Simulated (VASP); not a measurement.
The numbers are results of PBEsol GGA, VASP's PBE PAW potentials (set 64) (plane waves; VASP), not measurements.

VASP input:

File POSCAR:
```
RuO2
1
    4.4653941218    -0.0000000000     0.0000000000
   -0.0000000000     4.4653941218     0.0000000000
    0.0000000000     0.0000000000     3.0950303808
Ru O
2 4
Direct
  0.0000000000   0.0000000000   0.0000000000
  0.5000000000   0.5000000000   0.5000000000
  0.3060354179   0.3060354179   0.0000000000
  0.8060354179   0.1939645821   0.5000000000
  0.1939645821   0.8060354179   0.5000000000
  0.6939645821   0.6939645821   0.0000000000
```

KPOINTS:
```
Automatic
0
Gamma
 8 8 11
0 0 0
```

INCAR:
```
! general
SYSTEM  = RuO2
PREC    = Accurate
ENCUT   = 520
LREAL   = .False.   ! projection in real space or not
LASPH   = .True.   ! aspherical one-centre terms

! electronic loop
EDIFF   = 1E-7   ! SCF stop (eV)
NELM    = 100   ! most electronic steps
ALGO    = Normal   ! blocked Davidson
LMAXMIX = 4

! smearing
ISMEAR  = -5

! functional
GGA     = PS   ! PBEsol

! ions
ISIF    = 2

! output
LWAVE   = .False.
LCHARG  = .True.
LORBIT  = 11
NEDOS   = 601   ! DOS grid

! other
LEFG    = .True.
```

POTCAR, in this order: Ru_pv O (PBE.64 set). Program: vasp_std.

Question: What will the output report for the number of irreducible k-points (NKPTS), largest plane-wave count, number of space-group operations, FFT grid (NGX, NGY, NGZ)?

Answer: 
```json
{
 "number of irreducible k-points (NKPTS)": "90",
 "largest_plane_wave_count": "1688",
 "number_of_space_group_operations": "16",
 "FFT grid (NGX, NGY, NGZ)": "36 × 36 × 24"
}
```

The compound is RuO2 in the rutile structure. It was relaxed first.
